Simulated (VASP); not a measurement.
All values below come from vdW-DF2, VASP's PBE PAW potentials (set 64) (plane waves; VASP).

VASP input:

KPOINTS:
```
kpoints
0
gamma
  10 10 10
0 0 0
```

INCAR:
```
SYSTEM=InAs
PREC=Accurate; ENCUT=520; LREAL=F
LASPH=T
EDIFF=1E-7; NELM=100; ALGO=Normal
LMAXMIX=4
ISMEAR=1; SIGMA=0.1
GGA=ML; LUSE_VDW=T; AGGAC=0.0
ZAB_VDW=-1.8867
ISIF=2
LWAVE=F; LCHARG=F
```

**POSCAR**
```
InAs
1
    0.0000000000     3.1227376568     3.1227376568
    3.1227376568     0.0000000000     3.1227376568
    3.1227376568     3.1227376568     0.0000000000
In As
1 1
Direct
  0.0000000000   0.0000000000   0.0000000000
  0.2500000000   0.2500000000   0.2500000000
```

POTCAR, in this order: In_d As (PBE.64 set). Program: vasp_std.

Unless said otherwise, spin-orbit coupling is left out, though it shifts the bands of the heavy elements here.

### Question
Estimate the energy per atom (σ→0), pressure, band gap (on the k-mesh).

### Answer

| Property | Value |
|---|---|
| energy per atom (σ→0) | -1.161 eV/atom |
| band gap (on the k-mesh) | none (metal, semimetal or under 0.01 eV) |
| pressure | 2.69 GPa |

### OSZICAR
```
...
DAV:   7    -0.232301117153E+01    0.20830E-01   -0.16855E-01  1413   0.295E+00    0.684E-01
DAV:   8    -0.232160228360E+01    0.14089E-02   -0.12035E-02  1487   0.143E+00    0.229E-01
DAV:   9    -0.232166341488E+01   -0.61131E-04   -0.23689E-03  1477   0.614E-01    0.148E-01
DAV:  10    -0.232167200782E+01   -0.85929E-05   -0.14752E-04  1615   0.115E-01    0.930E-02
DAV:  11    -0.232167905774E+01   -0.70499E-05   -0.84299E-05  1437   0.130E-01    0.972E-02
DAV:  12    -0.232167663497E+01    0.24228E-05   -0.24122E-05  1322   0.381E-02    0.487E-03
DAV:  13    -0.232167666692E+01   -0.31949E-07   -0.99669E-07  1517   0.729E-03
   1 F= -.23216767E+01 E0= -.23217521E+01  d E =0.226211E-03
```

The compound is InAs in the zinc blende structure. This cell is one point of a volume scan, at 0.94 of the reference volume.
